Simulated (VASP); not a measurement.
Computed with optB88-vdW, VASP's PBE PAW potentials (set 64) (plane waves; VASP).

VASP ran on this input.

File KPOINTS:
```
k-points along high-symmetry lines
10
Line-mode
Reciprocal
  0.000000   0.000000   0.000000 ! GAMMA
 -0.000000   0.500000   0.000000 ! M

 -0.000000   0.500000   0.000000 ! M
 -0.333333   0.666667   0.000000 ! K

 -0.333333   0.666667   0.000000 ! K
  0.000000   0.000000   0.000000 ! GAMMA

  0.000000   0.000000   0.000000 ! GAMMA
  0.000000   0.000000   0.500000 ! A

  0.000000   0.000000   0.500000 ! A
 -0.000000   0.500000   0.500000 ! L

 -0.000000   0.500000   0.500000 ! L
 -0.333333   0.666667   0.500000 ! H

 -0.333333   0.666667   0.500000 ! H
  0.000000   0.000000   0.500000 ! A

 -0.000000   0.500000   0.500000 ! L
 -0.000000   0.500000   0.000000 ! M

 -0.333333   0.666667   0.500000 ! H
 -0.333333   0.666667   0.000000 ! K
```

File POSCAR:
```
Tl
1
    1.7811929002    -3.0851167135    -0.0000000000
    1.7811929002     3.0851167135     0.0000000000
    0.0000000000     0.0000000000     5.5949361261
Tl
2
Direct
  0.3333330000   0.6666670000   0.2500000000
  0.6666670000   0.3333330000   0.7500000000
```

INCAR:
```
# general
SYSTEM  =Tl
PREC    =Accurate
ENCUT   =520   # plane-wave cut-off (eV)
LREAL   =.False.   # projection in real space or not
LASPH   =.True.   # aspherical one-centre terms
ICHARG  =11

# electronic loop
EDIFF   =1E-7
NELM    =100   # most electronic steps
ALGO    =Normal
LMAXMIX =4   # l cut-off of mixed one-centre charges

# smearing
ISMEAR  =0   # Gaussian
SIGMA   =0.05

# functional
GGA     =BO
LUSE_VDW=.True.
AGGAC   =0.0
PARAM1  =0.1833333333
PARAM2  =0.22

# output
LWAVE   =.False.
LCHARG  =.False.
LORBIT  =11
```

POTCAR, in this order: Tl_d (PBE.64 set). Program: vasp_std. Read from the step before: CHGCAR.

Output

### OUTCAR
```
 ion  position               nearest neighbor table
   1  0.333  0.667  0.250-   2 3.47   2 3.47   2 3.47   2 3.47   2 3.47   2 3.47
   2  0.667  0.333  0.750-   1 3.47   1 3.47   1 3.47   1 3.47   1 3.47   1 3.47
  LATTYP: Found a hexagonal cell.
 ALAT       =     3.5623858976
 C/A-ratio  =     1.5705586893
 Subroutine PRICEL returns:
 Original cell was already a primitive cell.
 Subroutine GETGRP returns: Found 24 space group operations
The static configuration has the point symmetry D_3d.
 The point group associated with its full space group is D_6h.
The dynamic configuration has the point symmetry D_3d.
 Subroutine INISYM returns: Found 24 space group operations
   k-points           NKPTS =     90   k-points in BZ     NKDIM =     90   number of bands    NBANDS=     17
   number of dos      NEDOS =    301   number of ions     NIONS =      2
   total plane-waves  NPLWV =  32928
   dimension x,y,z NGX =    28 NGY =   28 NGZ =   42
   dimension x,y,z NGXF=    56 NGYF=   56 NGZF=   84
   ions per type =               2
   PREC   = accura    normal or accurate (medium, high low for compatibility)
   ISTART =      0    job   : 0-new  1-cont  2-samecut
   ICHARG =     11    charge: 1-file 2-atom 10-const
   ISPIN  =      1    spin polarized calculation?
   LNONCOLLINEAR =      F non collinear calculations
   LSORBIT =      F    spin-orbit coupling
...
```

File OSZICAR:
```
       N       E                     dE             d eps       ncg     rms          rms(c)
DAV:   1     0.132546858773E+03    0.13255E+03   -0.14507E+04  3068   0.143E+03
DAV:   2     0.306682894205E+01   -0.12948E+03   -0.12802E+03  3220   0.294E+02
DAV:   3     0.104027946141E+01   -0.20265E+01   -0.20138E+01  3582   0.328E+01
DAV:   4     0.102657018132E+01   -0.13709E-01   -0.13708E-01  3533   0.265E+00
DAV:   5     0.102638580189E+01   -0.18438E-03   -0.18438E-03  3562   0.303E-01
DAV:   6     0.102638226574E+01   -0.35361E-05   -0.35368E-05  3571   0.385E-02
DAV:   7     0.102638217793E+01   -0.87815E-07   -0.87895E-07  3494   0.595E-03
   1 F= 0.10263822E+01 E0= 0.10266739E+01  d E =-.583463E-03
```

**OUTCAR**
```
 val. band max:        5.1701641733   @ k =  -0.2593   0.5185   0.5000

 cond. band min:       5.2376443240   @ k =  -0.3333   0.6667   0.3333



 k-point     1 :       0.0000    0.0000    0.0000
  band No.  band energies     occupation
      1      -5.9683      2.00000
      2      -5.7863      2.00000
      3      -5.7856      2.00000
      4      -5.7856      2.00000
      5      -5.7400      2.00000
      6      -5.7400      2.00000
      7      -5.7087      2.00000
      8      -5.7087      2.00000
      9      -5.4049      2.00000
     10      -5.4049      2.00000
     11      -3.9009      2.00000
     12       0.6115      2.00000
     13       3.2626      2.00000
     14      12.8781      0.00000
     15      12.8782      0.00000
     16      14.8528      0.00000
     17      14.8529      0.00000

 k-point     2 :       0.0000    0.0556    0.0000
  band No.  band energies     occupation
      1      -5.9603      2.00000
      2      -5.8100      2.00000
      3      -5.7749      2.00000
      4      -5.7596      2.00000
      5      -5.7399      2.00000
      6      -5.7300      2.00000
      7      -5.7144      2.00000
      8      -5.7138      2.00000
      9      -5.4147      2.00000
     10      -5.4026      2.00000
     11      -3.8475      2.00000
     12       0.6452      2.00000
     13       3.3309      2.00000
     14      12.2169      0.00000
     15      12.6208      0.00000
     16      14.3655      0.00000
     17      15.0002      0.00000

 k-point     3 :       0.0000    0.1111    0.0000
  band No.  band energies     occupation
      1      -5.9435      2.00000
      2      -5.8293      2.00000
      3      -5.7439      2.00000
      4      -5.7437      2.00000
      5      -5.7314      2.00000
      6      -5.7280      2.00000
      7      -5.7249      2.00000
      8      -5.7010      2.00000
      9      -5.4419      2.00000
     10      -5.3964      2.00000
     11      -3.6861      2.00000
     12       0.7465      2.00000
...
```

The density is held fixed in this step, so its total energy and stress have no physical meaning. Unless said otherwise, spin-orbit coupling is left out, though it shifts the bands of the heavy elements here.

The system is Tl in the hcp structure, a metal: the band edges printed in OUTCAR are only levels next to the Fermi level at the sampled k-points, and their spacing is no band gap. It was relaxed first, which changed the volume by +7 %.
